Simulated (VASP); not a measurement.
# AcBr3 (Pm-3m) in VASP: a series of runs

The runs below take AcBr3 through single point, with PBE.

All numbers are computed with VASP 6.6.1; they aren't measurements. Logs are shortened: lines on timing, memory, paths and dates and some standing lists are left out, and cuts for length are marked.

### Step 1. The crystal as given

It takes space group Pm-3m (No. 221, cubic). Conventional cell: a = 6.454 Å, b = 6.454 Å, c = 6.454 Å, α = 90.00°, β = 90.00°, γ = 90.00°. Ac (site symmetry m-3m) has 6 Br at 3.23 Å as nearest neighbours. Br (site symmetry 4/mmm) is surrounded by 2 Ac at 3.23 Å.

The cell comes from a database or a generator and needn't be the stable form of this composition.

### Step 2. Single point, PBE

File INCAR:

```
  PREC = Accurate
  ENCUT = 520
  EDIFF = 1E-6
  ISMEAR = 0
  SIGMA = 0.05
  LREAL = F
  LASPH = T
  NELM = 100
  ALGO = Normal
  ISIF = 2
  LWAVE = F
  LCHARG = T
  GGA = PE
  LELF = T
  LVHAR = T
  NBANDS = 24
```

File KPOINTS:

```
regular mesh
0
Gamma
  6 6 6
```

File POSCAR:

```
AcBr3
1.0
    6.4537676844      0.0000000000      0.0000000000
    0.0000000000      6.4537676844      0.0000000000
    0.0000000000      0.0000000000      6.4537676844
Ac Br
1 3
Direct
    0.0000000000      0.0000000000      0.0000000000
    0.5000000000      0.0000000000      0.0000000000
    0.0000000000      0.0000000000      0.5000000000
    0.0000000000      0.5000000000      0.0000000000
```

Potentials or basis: VASP PAW PBE potentials, release 64 (Ac, Br).

Started as:

```console
cat potpaw_PBE.64/Ac/POTCAR potpaw_PBE.64/Br/POTCAR > POTCAR
mpirun -np 1 vasp_std > vasp.out
```

OUTCAR:

```text
PREC = Accurate
   ENCUT = 520
   EDIFF = 1E-6
   ISMEAR = 0
   LREAL = F
   LASPH = T
   NELM = 100
   ISIF = 2
   GGA = PE

 ion  position               nearest neighbor table
   1  0.000  0.000  0.000-   2 3.23   3 3.23   4 3.23   3 3.23   4 3.23   2 3.23
   2  0.500  0.000  0.000-   1 3.23   1 3.23
   3  0.000  0.000  0.500-   1 3.23   1 3.23
   4  0.000  0.500  0.000-   1 3.23   1 3.23

  LATTYP: Found a simple cubic cell.
 ALAT       =     6.4537676844

  Lattice vectors:

 A1 = (   6.4537676844,   0.0000000000,   0.0000000000)
 A2 = (   0.0000000000,   6.4537676844,   0.0000000000)
 A3 = (   0.0000000000,   0.0000000000,   6.4537676844)

Analysis of symmetry for initial positions (statically):
=====================================================================
 Subroutine PRICEL returns:
 Original cell was already a primitive cell.

 Routine SETGRP: Setting up the symmetry group for a
 simple cubic supercell.

 Subroutine GETGRP returns: Found 48 space group operations
 (whereof 48 operations were pure point group operations)
 out of a pool of 48 trial point group operations.

The static configuration has the point symmetry O_h .

Analysis of symmetry for dynamics (positions and initial velocities):
=====================================================================
 Subroutine PRICEL returns:
 Original cell was already a primitive cell.

 Routine SETGRP: Setting up the symmetry group for a
 simple cubic supercell.

 Subroutine GETGRP returns: Found 48 space group operations
 (whereof 48 operations were pure point group operations)
 out of a pool of 48 trial point group operations.

The dynamic configuration has the point symmetry O_h .

 Subroutine INISYM returns: Found 48 space group operations
 (whereof 48 operations are pure point group operations),
 and found     1 'primitive' translations

----------------------------------------------------------------------------------------

                                     Primitive cell

  volume of cell :     268.8066

  direct lattice vectors                    reciprocal lattice vectors
     6.453767684  0.000000000  0.000000000     0.154948249  0.000000000  0.000000000
     0.000000000  6.453767684  0.000000000     0.000000000  0.154948249  0.000000000
     0.000000000  0.000000000  6.453767684     0.000000000  0.000000000  0.154948249

  length of vectors
     6.453767684  6.453767684  6.453767684     0.154948249  0.154948249  0.154948249

  position of ions in fractional coordinates (direct lattice)
     0.000000000  0.000000000  0.000000000
     0.500000000  0.000000000  0.000000000
     0.000000000  0.000000000  0.500000000
     0.000000000  0.500000000  0.000000000

  ion indices of the primitive-cell ions
   primitive index   ion index
                 1           1
                 2           2
                 3           3
                 4           4

----------------------------------------------------------------------------------------

 KPOINTS: regular mesh

Automatic generation of k-mesh.
 Grid dimensions read from file:
 generate k-points for:    6    6    6

 Generating k-lattice:

  Cartesian coordinates                     Fractional coordinates (reciprocal lattice)
     0.025824708  0.000000000  0.000000000     0.166666667  0.000000000  0.000000000
     0.000000000  0.025824708  0.000000000     0.000000000  0.166666667  0.000000000
     0.000000000  0.000000000  0.025824708     0.000000000  0.000000000  0.166666667

  Length of vectors
     0.025824708  0.025824708  0.025824708

  Shift w.r.t. Gamma in fractional coordinates (k-lattice)
     0.000000000  0.000000000  0.000000000

 Subroutine IBZKPT returns following result:
 ===========================================

 Found     20 irreducible k-points:

 Following reciprocal coordinates:
            Coordinates               Weight
  0.000000  0.000000  0.000000      1.000000
  0.166667  0.000000  0.000000      6.000000
  0.333333  0.000000  0.000000      6.000000
  0.500000  0.000000  0.000000      3.000000
  0.166667  0.166667  0.000000     12.000000
  0.333333  0.166667  0.000000     24.000000
[... 12 lines left out ...]
  0.500000  0.500000  0.333333      6.000000
  0.500000  0.500000  0.500000      1.000000
   k-points           NKPTS =     20   k-points in BZ     NKDIM =     20   number of bands    NBANDS=     24
   number of dos      NEDOS =    301   number of ions     NIONS =      4
   total plane-waves  NPLWV = 110592
   dimension x,y,z NGX =    48 NGY =   48 NGZ =   48
   dimension x,y,z NGXF=    96 NGYF=   96 NGZF=   96
   ions per type =               1   3
   NGX,Y,Z   is equivalent  to a cutoff of  12.36, 12.36, 12.36 a.u.
   NGXF,Y,Z  is equivalent  to a cutoff of  24.73, 24.73, 24.73 a.u.
 SYSTEM =  unknown system
   PREC   = accura    normal or accurate (medium, high low for compatibility)
   ISTART =      0    job   : 0-new  1-cont  2-samecut
   ICHARG =      2    charge: 1-file 2-atom 10-const
   ISPIN  =      1    spin polarized calculation?
   LNONCOLLINEAR =      F non collinear calculations
   LSORBIT =      F    spin-orbit coupling
   LASPH  =      T    aspherical Exc in radial PAW
   ENCUT  =  520.0 eV  38.22 Ry    6.18 a.u.  12.00 12.00 12.00*2*pi/ulx,y,z
   NELM   =    100;   NELMIN=  2; NELMDL= -5     # of ELM steps
   EDIFF  = 0.1E-05   stopping-criterion for ELM
   LREAL  =      F    real-space projection
   EDIFFG = 0.1E-04   stopping-criterion for IOM
   NSW    =      0    number of steps for IOM
   IBRION =     -1    ionic relax: 0-MD 1-quasi-New 2-CG
   NFREE  =      0    steps in history (QN), initial steepest desc. (CG)
   ISIF   =      2    stress and relaxation
   ISYM   =      2    0-nonsym 1-usesym 2-fastsym
   POTIM  = 0.5000    time-step for ionic-motion
   TEBEG  =    0.0;   TEEND  =   0.0 temperature during run
   PSTRESS=    0.0 pullay stress
   NELECT =      32.0000    total number of electrons
   NUPDOWN=      -1.0000    fix difference up-down
   EMIN   =  10.00;   EMAX   =-10.00  energy-range for DOS
   EFERMI =   0.00;   METHOD = LEGACY
   ISMEAR =     0;   SIGMA  =   0.05  broadening in eV -4-tet -1-fermi 0-gaus
   EFERMI_NEDOS =   21; number of points for ismear=-14 and -15
   IALGO  =     38    algorithm
   IMIX   =      4    mixing-type and parameters
     AMIX     =   0.40;   BMIX     =  1.00
     AMIX_MAG =   1.60;   BMIX_MAG =  1.00
  volume/ion in A,a.u.               =      67.20       453.50
  Fermi-wavevector in a.u.,A,eV,Ry     =   0.805338  1.521868  8.824320  0.648569
  Thomas-Fermi vector in A             =   1.913564
   LORBIT       =      0    0 simple, 1 ext, 2 COOP (PROOUT), +10 PAW based schemes
   GGA     = PE    functional components
   LHFCALC =     F    Hartree Fock is set to
   AEXX    =    0.0000 exact exchange contribution
   IVDW    =     0    specifies the selected vdW correction
   LEPSILON=     F    determine dielectric tensor
   LRPA    =     F    only Hartree local field effects (RPA)
 non-spin polarized calculation
 Gauss-broadening in eV      SIGMA  =   0.05
  energy-cutoff  :      520.00
  volume of cell :      268.81
 maximum number of plane-waves:      7264
 NGX is ok and might be reduce to    48
   NGX = 23   NGY = 23   NGZ = 23

 number of electron      31.9999989 magnetization

 Free energy of the ion-electron system (eV)
  ---------------------------------------------------
  ext. energy  EPLUGINS =         0.00000000
  ---------------------------------------------------
  free energy    TOTEN  =       -16.44686807 eV

  energy without entropy =      -16.44686807  energy(sigma->0) =      -16.44686807

 E-fermi :  -2.6383     XC(G=0):  -5.5513

 val. band max:       -2.9351080053   @ k =   0.5000   0.5000   0.5000
 cond. band min:       0.9290009312   @ k =   0.0000   0.0000   0.0000
 fundamental gap:      3.8641089365
 Fermi energy:        -2.6382839177

 k-point     1 :       0.0000    0.0000    0.0000
  band No.  band energies     occupation
      1     -37.5466      2.00000
      2     -17.1413      2.00000
      3     -17.1413      2.00000
      4     -17.1413      2.00000
      5     -15.5518      2.00000
      6     -15.4758      2.00000
[... 16 lines left out ...]
     23       3.2365      0.00000
     24       3.4036      0.00000

 k-point     2 :       0.1667    0.0000    0.0000
  band No.  band energies     occupation
      1     -37.5466      2.00000
      2     -17.1992      2.00000
      3     -17.1411      2.00000
      4     -17.1411      2.00000
      5     -15.5339      2.00000
      6     -15.4757      2.00000
[... 16 lines left out ...]
     23       3.2292      0.00000
     24       3.3849      0.00000

 k-point     3 :       0.3333    0.0000    0.0000
  band No.  band energies     occupation
      1     -37.5466      2.00000
      2     -17.3007      2.00000
      3     -17.1408      2.00000
      4     -17.1408      2.00000
      5     -15.5274      2.00000
      6     -15.4755      2.00000
[... 16 lines left out ...]
     23       3.1989      0.00000
     24       3.2019      0.00000

 k-point     4 :       0.5000    0.0000    0.0000
  band No.  band energies     occupation
      1     -37.5466      2.00000
      2     -17.3460      2.00000
      3     -17.1406      2.00000
      4     -17.1406      2.00000
      5     -15.5263      2.00000
      6     -15.4754      2.00000
[... 16 lines left out ...]
     23       3.0542      0.00000
     24       3.2626      0.00000

 k-point     5 :       0.1667    0.1667    0.0000
  band No.  band energies     occupation
      1     -37.5466      2.00000
      2     -17.1995      2.00000
      3     -17.1986      2.00000
      4     -17.1409      2.00000
      5     -15.5120      2.00000
      6     -15.4133      2.00000
[... 343 lines left out ...]
 k-point    18 :       0.5000    0.3333    0.3333
  band No.  band energies     occupation
      1     -37.5465      2.00000
      2     -17.3450      2.00000
      3     -17.2999      2.00000
      4     -17.2992      2.00000
      5     -15.2322      2.00000
      6     -15.2194      2.00000
[... 16 lines left out ...]
     23       3.0775      0.00000
     24       3.1019      0.00000

 k-point    19 :       0.5000    0.5000    0.3333
  band No.  band energies     occupation
      1     -37.5465      2.00000
      2     -17.3448      2.00000
      3     -17.3448      2.00000
      4     -17.2994      2.00000
      5     -15.2257      2.00000
      6     -15.1404      2.00000
[... 16 lines left out ...]
     23       3.0068      0.00000
     24       3.0333      0.00000

 k-point    20 :       0.5000    0.5000    0.5000
  band No.  band energies     occupation
      1     -37.5464      2.00000
      2     -17.3447      2.00000
      3     -17.3447      2.00000
      4     -17.3447      2.00000
      5     -15.1403      2.00000
      6     -15.1403      2.00000
[... 16 lines left out ...]
     23       2.9948      0.00000
     24       2.9975      0.00000

------------------------ aborting loop because EDIFF is reached ----------------------------------------

  FORCE on cell =-STRESS in cart. coord.  units (eV):
  Direction    XX          YY          ZZ          XY          YZ          ZX
  --------------------------------------------------------------------------------------
  -------------------------------------------------------------------------------------
  Total       -4.6627296     -4.6627296     -4.6627296      0.0000000      0.0000000      0.0000000
  in kB      -27.7914256    -27.7914256    -27.7914256      0.0000000      0.0000000      0.0000000
  external PRESSURE =     -27.7914256 kB  Pullay stress =       0.0000000 kB

 VOLUME and BASIS-vectors are now :
 -----------------------------------------------------------------------------
  energy-cutoff  :      520.00
  volume of cell :      268.81
      direct lattice vectors                 reciprocal lattice vectors
     6.453767684  0.000000000  0.000000000     0.154948249  0.000000000  0.000000000
     0.000000000  6.453767684  0.000000000     0.000000000  0.154948249  0.000000000
     0.000000000  0.000000000  6.453767684     0.000000000  0.000000000  0.154948249

 POSITION                                       TOTAL-FORCE (eV/Angst)
 -----------------------------------------------------------------------------------
      0.00000      0.00000      0.00000         0.000000      0.000000      0.000000
      3.22688      0.00000      0.00000         0.000000      0.000000      0.000000
      0.00000      0.00000      3.22688         0.000000      0.000000      0.000000
      0.00000      3.22688      0.00000         0.000000      0.000000      0.000000
 -----------------------------------------------------------------------------------
    total drift:                                0.000000      0.000000      0.000000

  FREE ENERGIE OF THE ION-ELECTRON SYSTEM (eV)
  ---------------------------------------------------
  free  energy   TOTEN  =       -16.4468680742 eV

  energy  without entropy=      -16.4468680742  energy(sigma->0) =      -16.44686807
```

It took 1.8 min on 1 thread of Intel Xeon 6975P-C, shared host; peak memory 0.41 GiB.

Results:

```yaml
Free_energy: -16.4469 eV
Pressure: -2.8 GPa
Band_gap_on_the_k_mesh: 3.86 eV, indirect (least direct gap 4.17 eV)
```

Levels at points of the mesh, in eV from the valence-band top:
```tsv
k point	band 12	band 13	band 14	band 15	band 16	band 17	band 18	band 19	band 20	band 21
(0.00, 0.00, 0.00)	-0.37	-0.37	-0.31	-0.31	-0.31	3.86	3.86	3.86	3.98	4.69
(0.50, 0.00, 0.00)	-0.51	-0.50	-0.34	-0.34	-0.34	3.89	4.35	4.64	4.64	4.71
(0.50, 0.50, 0.00)	-0.50	-0.50	-0.41	-0.41	0.00	4.59	4.67	4.67	5.33	5.87
(0.50, 0.50, 0.50)	-0.94	-0.94	0.00	0.00	0.00	5.36	5.36	5.36	5.84	5.84
```

Caveat: spin-orbit coupling is left out, which moves the levels of the heavy elements. A k mesh can miss the band edges.

### Step 3. Single point, PBE

This run uses another cell than the first one, of 55.93 Å³/atom, 0.832 times its volume.

File INCAR:

```
SYSTEM = AcBr3
PREC = Accurate ; ENCUT = 520
EDIFF = 1E-6 ; ISMEAR = 0
SIGMA = 0.05 ; LREAL = .False.
LASPH = .True. ; NELM = 100
ALGO = Normal ; ISIF = 2
LWAVE = .False. ; LCHARG = .False.
GGA = PE ; NBANDS = 24
```

File KPOINTS:

```
Automatic mesh
0
Gamma
  6 6 6
  0 0 0
```

File POSCAR:

```
AcBr3
1.0
    6.0705847658      0.0000000000      0.0000000000
    0.0000000000      6.0705847658      0.0000000000
    0.0000000000      0.0000000000      6.0705847658
Ac Br
1 3
Direct
    0.0000000000      0.0000000000      0.0000000000
    0.5000000000      0.0000000000      0.0000000000
    0.0000000000      0.0000000000      0.5000000000
    0.0000000000      0.5000000000      0.0000000000
```

Potentials or basis: VASP PAW PBE potentials, release 64 (Ac, Br).

Started as:

```console
cat potpaw_PBE.64/Ac/POTCAR potpaw_PBE.64/Br/POTCAR > POTCAR
mpirun -np 1 vasp_std > vasp.out
```

Wall time 1.9 min (1 thread of Intel Xeon 6975P-C, shared host); peak memory 0.39 GiB.

The run converged. Its results:

```
Free energy            : -16.9106 eV
Pressure               : 0.0 GPa
Band gap on the k mesh : 4.14 eV, indirect (least direct gap 4.58 eV)
```

Levels at points of the mesh, in eV from the valence-band top:
| k point | band 14 | band 15 | band 16 | band 17 | band 18 | band 19 |
| --- | --- | --- | --- | --- | --- | --- |
| (0.00, 0.00, 0.00) | -0.44 | -0.44 | -0.44 | 4.14 | 4.14 | 4.14 |
| (0.50, 0.00, 0.00) | -0.50 | -0.47 | -0.47 | 4.18 | 5.30 | 5.30 |
| (0.50, 0.50, 0.00) | -0.59 | -0.59 | 0.00 | 5.34 | 5.34 | 5.64 |
| (0.50, 0.50, 0.50) | 0.00 | 0.00 | 0.00 | 6.31 | 6.39 | 6.39 |

Caveat: spin-orbit coupling is left out, which moves the levels of the heavy elements. Expect the measured gap to be larger: semilocal functionals such as PBE lack the derivative discontinuity.
